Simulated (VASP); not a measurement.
# Ba4Al2Si4O15 in VASP: single point with PBE

Aim: the single point of Ba4Al2Si4O15 with PBE.

Everything below comes from runs of VASP 6.6.1. Logs are shortened: lines on timing, memory, paths and dates and some standing lists are left out, and cuts for length are marked.

## Step 1: The cell of the first run

The cell holds a disordered packing, 25 atoms: a = 7.257 Å, b = 7.177 Å, c = 7.788 Å, α = 93.29°, β = 81.55°, γ = 89.42°.

## Step 2: Single point, PBE

File INCAR:

```
PREC = Accurate ; ENCUT = 520
EDIFF = 1E-6 ; ISMEAR = -1
SIGMA = 0.05 ; LREAL = Auto
LASPH = T ; NELM = 60
ALGO = Normal ; ISIF = 2
LWAVE = F ; LCHARG = T
GGA = PE ; LELF = T
LVHAR = T ; ISYM = 0
NBANDS = 94
```

File KPOINTS:

```
regular mesh
0
Gamma
  2 2 2
```

File POSCAR:

```
Ba4Al2Si4O15
1.0
    7.2355126377      0.0447265680      0.5542410292
    0.0447265680      7.1736736997     -0.2164745975
    0.5542410292     -0.2164745975      7.7651683358
Si Al Ba O
4 2 4 15
Direct
    0.7690183956      0.1626695232      0.6429675139
    0.5059495582      0.8742908789      0.1040331142
    0.3226203391      0.5978066816      0.8605255575
    0.9703374484      0.3675710648      0.3466884156
    0.4178978265      0.1989212552      0.9148706991
    0.0086584381      0.3288469372      0.9386659944
    0.7742981676      0.6559049278      0.7092436337
    0.4573893060      0.4373494340      0.3236881040
    0.0010067422      0.8778400306      0.1871569927
    0.2523418574      0.9596249236      0.5775528271
    0.0959277662      0.5610985041      0.8986957534
    0.8449546827      0.2932842290      0.7960309979
    0.7164818001      0.7996608184      0.0354655902
    0.3562513667      0.8027370942      0.9629487397
    0.1465208917      0.2379843767      0.3766325050
    0.7718504504      0.3060127123      0.4793878891
    0.4146804524      0.8012755436      0.2900871693
    0.4890773746      0.1034342657      0.0981078698
    0.1849410436      0.1578207655      0.8888649896
    0.8842358853      0.9715183500      0.5797203194
    0.4344115214      0.4438312282      0.9578646015
    0.9041692013      0.3183393031      0.1556790889
   -0.0054642903      0.5899652332      0.3870037881
    0.4050704013      0.6130464047      0.6573433878
    0.5470623736      0.1219395143      0.7092524580
```

Potentials or basis: VASP PAW PBE potentials, release 64 (Si, Al, Ba_sv, O).

Command:

```console
$ cat potpaw_PBE.64/Si/POTCAR potpaw_PBE.64/Al/POTCAR potpaw_PBE.64/Ba_sv/POTCAR potpaw_PBE.64/O/POTCAR > POTCAR
$ mpirun -np 1 vasp_std > vasp.out
```

OUTCAR:

```text
PREC = Accurate
   ENCUT = 520
   EDIFF = 1E-6
   ISMEAR = -1
   LREAL = Auto
   LASPH = T
   NELM = 60
   ISIF = 2
   GGA = PE
   ISYM = 0

 ion  position               nearest neighbor table
   1  0.769  0.163  0.643-  20 1.61  12 1.64  25 1.65  16 1.68   4 3.01   5 3.06   7 3.55   7 3.70
                            10 3.74
   2  0.506  0.874  0.104-  13 1.62  17 1.62  18 1.65  14 1.72   5 2.94   3 3.11   9 3.63   7 3.65
                             8 3.65   9 3.74  10 3.88
   3  0.323  0.598  0.861-  24 1.62  21 1.65  11 1.65  14 1.67   5 3.01   6 3.02   2 3.11   7 3.35
                            10 3.58   9 3.68
   4  0.970  0.368  0.347-  23 1.63  15 1.63  22 1.65  16 1.72   1 3.01   6 3.14   7 3.52   8 3.55
                             9 3.65   8 3.78   9 3.93
   5  0.418  0.199  0.915-  19 1.76  18 1.76  21 1.78  25 1.79   2 2.94   3 3.01   1 3.06   6 3.08
                            10 3.43   8 3.58
   6  0.009  0.329  0.939-  19 1.75  12 1.75  22 1.75  11 1.82   3 3.02   5 3.08   4 3.14   7 3.59
                             9 3.86  10 3.96
   7  0.774  0.656  0.709-  20 2.62  13 2.66  23 2.78  24 2.79  12 2.79  16 3.00  11 3.03  21 3.34
                             3 3.35   4 3.52   1 3.55   6 3.59   2 3.65   1 3.70  10 4.15   8 4.28
   8  0.457  0.437  0.324-  17 2.66  15 2.68  24 2.79  18 2.88  21 2.88  16 2.91   4 3.55   5 3.58
                             2 3.65   4 3.78  10 4.23   7 4.28  10 4.28
   9  0.001  0.878  0.187-  13 2.58  23 2.65  14 2.92  20 3.08  11 3.10  15 3.17  22 3.26  17 3.27
                            19 3.30   2 3.63   4 3.65   3 3.68   2 3.74  10 3.79   6 3.86   4 3.93
  10  0.252  0.960  0.578-  17 2.57  20 2.67  19 2.72  25 2.75  15 2.78  24 2.85   5 3.43   3 3.58
                             1 3.74   9 3.79   2 3.88   6 3.96   7 4.15   8 4.23   8 4.28   7 4.62
  11  0.096  0.561  0.899-   3 1.65   6 1.82   7 3.03   9 3.10
  12  0.845  0.293  0.796-   1 1.64   6 1.75   7 2.79
  13  0.716  0.800  0.035-   2 1.62   9 2.58   7 2.66
  14  0.356  0.803  0.963-   3 1.67   2 1.72   9 2.92
  15  0.147  0.238  0.377-   4 1.63   8 2.68  10 2.78   9 3.17
  16  0.772  0.306  0.479-   1 1.68   4 1.72   8 2.91   7 3.00
  17  0.415  0.801  0.290-   2 1.62  10 2.57   8 2.66   9 3.27
  18  0.489  0.103  0.098-   2 1.65   5 1.76   8 2.88
  19  0.185  0.158  0.889-   6 1.75   5 1.76  10 2.72   9 3.30
  20  0.884  0.972  0.580-   1 1.61   7 2.62  10 2.67   9 3.08
  21  0.434  0.444  0.958-   3 1.65   5 1.78   8 2.88   7 3.34
  22  0.904  0.318  0.156-   4 1.65   6 1.75   9 3.26
  23  0.995  0.590  0.387-   4 1.63   9 2.65   7 2.78
  24  0.405  0.613  0.657-   3 1.62   7 2.79   8 2.79  10 2.85
  25  0.547  0.122  0.709-   1 1.65   5 1.79  10 2.75

IMPORTANT INFORMATION: All symmetrisations will be switched off!
NOSYMM: (Re-)initialisation of all symmetry stuff for point group C_1.

----------------------------------------------------------------------------------------

                                     Primitive cell

  volume of cell :     400.4837

  direct lattice vectors                    reciprocal lattice vectors
     7.235512638  0.044726568  0.554241029     0.138976747 -0.001166810 -0.009952032
     0.044726568  7.173673700 -0.216474598    -0.001166810  0.139525753  0.003972931
     0.554241029 -0.216474598  7.765168336    -0.009952032  0.003972931  0.129601294

  length of vectors
     7.256846885  7.177078519  7.787931924     0.139337506  0.139587182  0.130043541

  position of ions in fractional coordinates (direct lattice)
     0.769018396  0.162669523  0.642967514
     0.505949558  0.874290879  0.104033114
     0.322620339  0.597806682  0.860525557
     0.970337448  0.367571065  0.346688416
     0.417897827  0.198921255  0.914870699
     0.008658438  0.328846937  0.938665994
[... 17 lines left out ...]
     0.405070401  0.613046405  0.657343388
     0.547062374  0.121939514  0.709252458

  ion indices of the primitive-cell ions
   primitive index   ion index
                 1           1
                 2           2
                 3           3
                 4           4
                 5           5
                 6           6
[... 17 lines left out ...]
                24          24
                25          25

----------------------------------------------------------------------------------------

 KPOINTS: regular mesh

Automatic generation of k-mesh.
 Grid dimensions read from file:
 generate k-points for:    2    2    2

 Generating k-lattice:

  Cartesian coordinates                     Fractional coordinates (reciprocal lattice)
     0.069488374 -0.000583405 -0.004976016     0.500000000  0.000000000  0.000000000
    -0.000583405  0.069762877  0.001986465    -0.000000000  0.500000000 -0.000000000
    -0.004976016  0.001986465  0.064800647     0.000000000  0.000000000  0.500000000

  Length of vectors
     0.069668753  0.069793591  0.065021770

  Shift w.r.t. Gamma in fractional coordinates (k-lattice)
     0.000000000  0.000000000  0.000000000

 Subroutine IBZKPT returns following result:
 ===========================================

 Found      8 irreducible k-points:

 Following reciprocal coordinates:
            Coordinates               Weight
  0.000000  0.000000  0.000000      1.000000
  0.500000  0.000000 -0.000000      1.000000
 -0.000000  0.500000  0.000000      1.000000
  0.500000  0.500000 -0.000000      1.000000
  0.000000  0.000000  0.500000      1.000000
  0.500000  0.000000  0.500000      1.000000
 -0.000000  0.500000  0.500000      1.000000
  0.500000  0.500000  0.500000      1.000000
   k-points           NKPTS =      8   k-points in BZ     NKDIM =      8   number of bands    NBANDS=     94
   number of dos      NEDOS =    301   number of ions     NIONS =     25
   total plane-waves  NPLWV = 174960
   dimension x,y,z NGX =    54 NGY =   54 NGZ =   60
   dimension x,y,z NGXF=   108 NGYF=  108 NGZF=  120
   ions per type =               4   2   4  15
   NGX,Y,Z   is equivalent  to a cutoff of  12.37, 12.51, 12.81 a.u.
   NGXF,Y,Z  is equivalent  to a cutoff of  24.74, 25.02, 25.62 a.u.
 SYSTEM =  unknown system
   PREC   = accura    normal or accurate (medium, high low for compatibility)
   ISTART =      0    job   : 0-new  1-cont  2-samecut
   ICHARG =      2    charge: 1-file 2-atom 10-const
   ISPIN  =      1    spin polarized calculation?
   LNONCOLLINEAR =      F non collinear calculations
   LSORBIT =      F    spin-orbit coupling
   LASPH  =      T    aspherical Exc in radial PAW
   ENCUT  =  520.0 eV  38.22 Ry    6.18 a.u.  13.49 13.34 14.48*2*pi/ulx,y,z
   NELM   =     60;   NELMIN=  2; NELMDL= -5     # of ELM steps
   EDIFF  = 0.1E-05   stopping-criterion for ELM
   LREAL  =      T    real-space projection
   EDIFFG = 0.1E-04   stopping-criterion for IOM
   NSW    =      0    number of steps for IOM
   IBRION =     -1    ionic relax: 0-MD 1-quasi-New 2-CG
   NFREE  =      0    steps in history (QN), initial steepest desc. (CG)
   ISIF   =      2    stress and relaxation
   ISYM   =      0    0-nonsym 1-usesym 2-fastsym
   POTIM  = 0.5000    time-step for ionic-motion
   TEBEG  =    0.0;   TEEND  =   0.0 temperature during run
   PSTRESS=    0.0 pullay stress
   NELECT =     152.0000    total number of electrons
   NUPDOWN=      -1.0000    fix difference up-down
   EMIN   =  10.00;   EMAX   =-10.00  energy-range for DOS
   EFERMI =   0.00;   METHOD = LEGACY
   ISMEAR =    -1;   SIGMA  =   0.05  broadening in eV -4-tet -1-fermi 0-gaus
   EFERMI_NEDOS =   21; number of points for ismear=-14 and -15
   IALGO  =     38    algorithm
   IMIX   =      4    mixing-type and parameters
     AMIX     =   0.40;   BMIX     =  1.00
     AMIX_MAG =   1.60;   BMIX_MAG =  1.00
  volume/ion in A,a.u.               =      16.02       108.10
  Fermi-wavevector in a.u.,A,eV,Ry     =   1.185299  2.239889 19.115268  1.404933
  Thomas-Fermi vector in A             =   2.321495
   LORBIT       =      0    0 simple, 1 ext, 2 COOP (PROOUT), +10 PAW based schemes
   GGA     = PE    functional components
   LHFCALC =     F    Hartree Fock is set to
   AEXX    =    0.0000 exact exchange contribution
   IVDW    =     0    specifies the selected vdW correction
   LEPSILON=     F    determine dielectric tensor
   LRPA    =     F    only Hartree local field effects (RPA)
 non-spin polarized calculation
  energy-cutoff  :      520.00
  volume of cell :      400.48
 maximum number of plane-waves:     10808
 NGX is ok and might be reduce to    54
   NGX = 27   NGY = 27   NGZ = 29

 number of electron     151.9999998 magnetization

 Free energy of the ion-electron system (eV)
  ---------------------------------------------------
  ext. energy  EPLUGINS =         0.00000000
  ---------------------------------------------------
  free energy    TOTEN  =      -185.21789853 eV

  energy without entropy =     -185.21789853  energy(sigma->0) =     -185.21789853

 E-fermi :   2.6432     XC(G=0):  -9.1538

 val. band max:        1.4375001880   @ k =   0.0000   0.0000   0.0000
 cond. band min:       5.6379306968   @ k =   0.0000   0.0000   0.0000
 fundamental gap:      4.2004305088
 Fermi energy:         2.6432033471

 k-point     1 :       0.0000    0.0000    0.0000
  band No.  band energies     occupation
      1     -23.9428      2.00000
      2     -23.7785      2.00000
      3     -23.5954      2.00000
      4     -23.5576      2.00000
      5     -17.4880      2.00000
      6     -17.3934      2.00000
[... 80 lines left out ...]
     87       8.3496      0.00000
     88       8.4867      0.00000

 k-point     2 :       0.5000    0.0000   -0.0000
  band No.  band energies     occupation
      1     -23.9422      2.00000
      2     -23.7782      2.00000
      3     -23.5906      2.00000
      4     -23.5626      2.00000
      5     -17.4689      2.00000
      6     -17.4272      2.00000
[... 535 lines left out ...]
     87       8.4707      0.00000
     88       8.5578      0.00000

 k-point     8 :       0.5000    0.5000    0.5000
  band No.  band energies     occupation
      1     -23.9410      2.00000
      2     -23.7762      2.00000
      3     -23.5909      2.00000
      4     -23.5646      2.00000
      5     -17.4276      2.00000
      6     -17.4239      2.00000
[... 80 lines left out ...]
     87       8.3176      0.00000
     88       8.5013      0.00000
 [bands above 88 left out]

------------------------ aborting loop because EDIFF is reached ----------------------------------------

  FORCE on cell =-STRESS in cart. coord.  units (eV):
  Direction    XX          YY          ZZ          XY          YZ          ZX
  --------------------------------------------------------------------------------------
  -------------------------------------------------------------------------------------
  Total        1.5963039      1.8330205      1.8086097     -0.1078090      0.0696587      0.0631463
  in kB        6.3861821      7.3331920      7.2355340     -0.4313014      0.2786769      0.2526232
  external PRESSURE =       6.9849693 kB  Pullay stress =       0.0000000 kB

 VOLUME and BASIS-vectors are now :
 -----------------------------------------------------------------------------
  energy-cutoff  :      520.00
  volume of cell :      400.48
      direct lattice vectors                 reciprocal lattice vectors
     7.235512638  0.044726568  0.554241029     0.138976747 -0.001166810 -0.009952032
     0.044726568  7.173673700 -0.216474598    -0.001166810  0.139525753  0.003972931
     0.554241029 -0.216474598  7.765168336    -0.009952032  0.003972931  0.129601294

 POSITION                                       TOTAL-FORCE (eV/Angst)
 -----------------------------------------------------------------------------------
      5.92788      1.06215      5.38376        -0.008936     -0.017496     -0.010766
      3.75757      6.27199      0.89899        -0.037201     -0.013974     -0.028452
      2.83800      4.11662      6.73153        -0.005740      0.013550      0.024699
      7.22948      2.60519      3.15032        -0.038802      0.005716      0.004100
      3.53966      1.24764      7.29268         0.027243      0.019968      0.015152
      0.59760      2.15623      7.22251        -0.044645     -0.021034      0.000116
[... 17 lines left out ...]
      3.32264      4.27361      5.19618        -0.001961     -0.017846     -0.024629
      4.35683      0.74569      5.78427         0.000359      0.024787      0.040425
 -----------------------------------------------------------------------------------
    total drift:                                0.007969      0.000619      0.006347

  FREE ENERGIE OF THE ION-ELECTRON SYSTEM (eV)
  ---------------------------------------------------
  free  energy   TOTEN  =      -185.2178985315 eV

  energy  without entropy=     -185.2178985314  energy(sigma->0) =     -185.21789853
```

Wall time 14 min (1 thread of AMD EPYC 7R43 (Zen 3), shared host); peak memory 0.48 GiB.

Results:

```
Free energy            : -185.2179 eV
Pressure               : 0.7 GPa
Largest force          : 0.120 eV/Å
Band gap on the k mesh : 4.20 eV
```

Forces in eV/Å, atoms in the order of the input:
```
Si  -0.009 -0.017 -0.011
Si  -0.037 -0.014 -0.028
Si  -0.006  0.014  0.025
Si  -0.039  0.006  0.004
Al   0.027  0.020  0.015
Al  -0.045 -0.021  0.000
Ba  -0.019 -0.043  0.006
Ba   0.062 -0.021  0.010
Ba   0.065  0.102  0.002
Ba  -0.022 -0.025  0.041
O   -0.042 -0.011  0.005
O    0.042 -0.011  0.064
O   -0.053 -0.018  0.000
O    0.030 -0.001  0.000
O   -0.019 -0.043 -0.006
O    0.017  0.004 -0.003
O    0.047  0.021 -0.085
O   -0.004  0.014 -0.019
O   -0.016  0.052  0.062
O   -0.005  0.043 -0.046
O    0.009 -0.038 -0.005
O   -0.006  0.007 -0.057
O    0.025 -0.026  0.008
O   -0.002 -0.018 -0.025
O    0.000  0.025  0.040
```

Levels at points of the mesh, in eV from the valence-band top:
| k point | band 74 | band 75 | band 76 | band 77 | band 78 | band 79 |
| --- | --- | --- | --- | --- | --- | --- |
| (0.00, 0.00, 0.00) | -0.29 | -0.12 | 0.00 | 4.20 | 5.44 | 5.76 |
| (0.50, 0.00, 0.00) | -0.32 | -0.11 | -0.04 | 5.13 | 5.47 | 5.79 |
| (0.00, 0.50, 0.00) | -0.21 | -0.16 | -0.03 | 5.08 | 5.43 | 5.55 |
| (0.50, 0.50, 0.00) | -0.28 | -0.17 | -0.03 | 5.40 | 5.67 | 5.82 |
| (0.00, 0.00, 0.50) | -0.33 | -0.13 | -0.02 | 4.95 | 5.32 | 5.54 |
| (0.50, 0.00, 0.50) | -0.28 | -0.06 | -0.04 | 5.27 | 5.72 | 5.74 |
| (0.00, 0.50, 0.50) | -0.32 | -0.15 | -0.06 | 5.11 | 5.47 | 5.74 |
| (0.50, 0.50, 0.50) | -0.24 | -0.16 | -0.03 | 5.40 | 5.69 | 5.84 |

Caveat: the k points lie up to 0.44 Å⁻¹ apart; spin-orbit coupling is left out, which moves the levels of the heavy elements.
